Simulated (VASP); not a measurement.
VASP runs on FePt (L1_0) share one base input (PBE GGA, plane waves, VASP's PBE PAW potentials (set 64)) and change the settings named in each case.

INCAR:
```
! general
SYSTEM =FePt
PREC   =Accurate
ENCUT  =400
LREAL  =.False.
LASPH  =.True.

! electronic loop
EDIFF  =1E-6
NELM   =100
ALGO   =Normal
LMAXMIX=6

! smearing
ISMEAR =1
SIGMA  =0.1

! functional
GGA    =PE

! spin
ISPIN  =2
MAGMOM =3.0 0.0

! ions
ISIF   =2

! output
LWAVE  =.False.
LCHARG =.False.
LORBIT =10
```

File POSCAR:
```
FePt
7.2673840
  0.3654233766   0.0000000000   0.0000000000
  0.0000000000   0.3767765677   0.0000000000
  0.0000000000   0.0000000000   0.5000000000
Fe Pt
1 1
Cartesian
  0.0000000000   0.0000000000   0.0000000000
  0.1881495535   0.1883882839   0.2500000000
```

### KPOINTS
```
Automatic mesh
0
Gamma
12 12 9
0 0 0
```

POTCAR, in this order: Fe Pt (PBE.64 set). Program: vasp_std.

| change | E (eV/atom) | P (GPa) | largest force (eV/Å) | moment (μB) | −TS (eV) | irreducible k-points |
|---|---|---|---|---|---|---|
| base run | -7.3585 | 13.79 | 0.208 | 3.23 | 0.0000 | 245 |
| KGAMMA = .FALSE., KSPACING = 0.6, KPOINTS file removed | -7.3040 | 18.76 | 0.199 | 3.68 | 0.0000 | 8 |
| KGAMMA = .TRUE., KSPACING = 0.4, KPOINTS file removed | -7.3711 | 12.29 | 0.206 | 3.13 | -0.0005 | 48 |
| KGAMMA = .TRUE., KSPACING = 0.3, KPOINTS file removed | -7.3668 | 13.94 | 0.226 | 3.30 | 0.0004 | 100 |
| KGAMMA = .TRUE., KSPACING = 0.35, KPOINTS file removed | -7.3501 | 13.58 | 0.218 | 3.20 | 0.0003 | 48 |
| KGAMMA = .FALSE., KSPACING = 0.5, KPOINTS file removed | -7.3328 | 16.12 | 0.206 | 3.40 | -0.0003 | 18 |

The compound is FePt in a distorted L1_0 structure: the cell is strained from tetragonal to orthorhombic (a = 2.656 Å, b = 2.738 Å), and atoms are displaced from their ideal sites. Nothing was relaxed, so the pressures and forces belong to this distorted cell.
